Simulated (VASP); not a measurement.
These are PBE GGA, VASP's PBE PAW potentials (set 64) (plane waves; VASP) values and carry that method's errors.

VASP ran on this input.

**POSCAR**
```
HgS
1.0
  4.4307100000   0.0000000000   0.0000000000
 -2.2153550000   3.8371070000   0.0000000000
  0.0000000000   0.0000000000   9.7455900000
Hg S
3 3
Cart
  1.0677789565   0.0680856266   6.5082511859
 -0.5010800707   0.8412358274   3.1770233576
  1.6517243809   2.9385486312   0.0408924956
  2.2988827449  -0.0525299948   1.6133239510
 -1.1295275464   2.0687033340   8.0575563561
  1.0429337501   1.8101667386   4.9669179082
```

**INCAR**
```
# general
SYSTEM  = HgS
PREC    = Accurate
ENCUT   = 300
LREAL   = .False.
LASPH   = .True.

# electronic loop
EDIFF   = 1E-6
NELM    = 100
ALGO    = Normal
LMAXMIX = 6

# smearing
ISMEAR  = 0
SIGMA   = 0.01

# functional
GGA     = PE

# ions
ISIF    = 2

# output
LWAVE   = .False.
LCHARG  = .False.
```

**KPOINTS**
```
Automatic mesh
0
Gamma
5 5 2
0 0 0
```

POTCAR, in this order: Hg S (PBE.64 set). Program: vasp_std.

Output

**OSZICAR**
```
       N       E                     dE             d eps       ncg     rms          rms(c)
DAV:   1     0.281613341729E+03    0.28161E+03   -0.19015E+04  1664   0.985E+02
DAV:   2     0.808394663987E+00   -0.28080E+03   -0.27521E+03  1912   0.286E+02
DAV:   3    -0.150521020886E+02   -0.15860E+02   -0.15781E+02  1992   0.677E+01
DAV:   4    -0.152430756525E+02   -0.19097E+00   -0.19088E+00  1840   0.779E+00
DAV:   5    -0.152467024638E+02   -0.36268E-02   -0.36264E-02  2056   0.102E+00    0.149E+01
DAV:   6    -0.134071625644E+02    0.18395E+01   -0.50878E+00  2120   0.198E+01    0.119E+01
DAV:   7    -0.134198702773E+02   -0.12708E-01   -0.14973E+00  2016   0.552E+00    0.531E+00
DAV:   8    -0.134017198150E+02    0.18150E-01   -0.16380E-01  1880   0.322E+00    0.732E-01
DAV:   9    -0.133983857427E+02    0.33341E-02   -0.28433E-02  2000   0.141E+00    0.194E-01
DAV:  10    -0.133987087689E+02   -0.32303E-03   -0.18922E-03  1880   0.244E-01    0.161E-01
DAV:  11    -0.133988124399E+02   -0.10367E-03   -0.35445E-04  1992   0.120E-01    0.564E-02
DAV:  12    -0.133988538621E+02   -0.41422E-04   -0.79376E-05  1872   0.590E-02    0.222E-02
DAV:  13    -0.133988547285E+02   -0.86634E-06   -0.40638E-06  1816   0.114E-02
   1 F= -.13398855E+02 E0= -.13398855E+02  d E =-.825961E-18
```

### OUTCAR
```
------------------------ aborting loop because EDIFF is reached ----------------------------------------
  FORCE on cell =-STRESS in cart. coord.  units (eV):
  Direction    XX          YY          ZZ          XY          YZ          ZX
  --------------------------------------------------------------------------------------
  Total       -2.8011883     -0.7807458     -2.2038519     -0.2957391     -1.6715054     -0.4335375
  in kB      -27.0874119     -7.5497896    -21.3111860     -2.8597887    -16.1634101     -4.1922952
  external PRESSURE =     -18.6494625 kB  Pullay stress =       0.0000000 kB
  volume of cell :      165.69
      direct lattice vectors                 reciprocal lattice vectors
     4.430710000  0.000000000  0.000000000     0.225697462  0.130306504  0.000000000
    -2.215355000  3.837107000  0.000000000     0.000000000  0.260613009  0.000000000
     0.000000000  0.000000000  9.745590000     0.000000000  0.000000000  0.102610514
  FREE ENERGIE OF THE ION-ELECTRON SYSTEM (eV)
  ---------------------------------------------------
  free  energy   TOTEN  =       -13.3988547285 eV

  energy  without entropy=      -13.3988547285  energy(sigma->0) =      -13.39885473
```
(Selected blocks of OUTCAR.)

The structure comes from a computed database's HgS entry, a phase known from measurement. The cell was not relaxed at this level, atoms are displaced from their ideal sites.
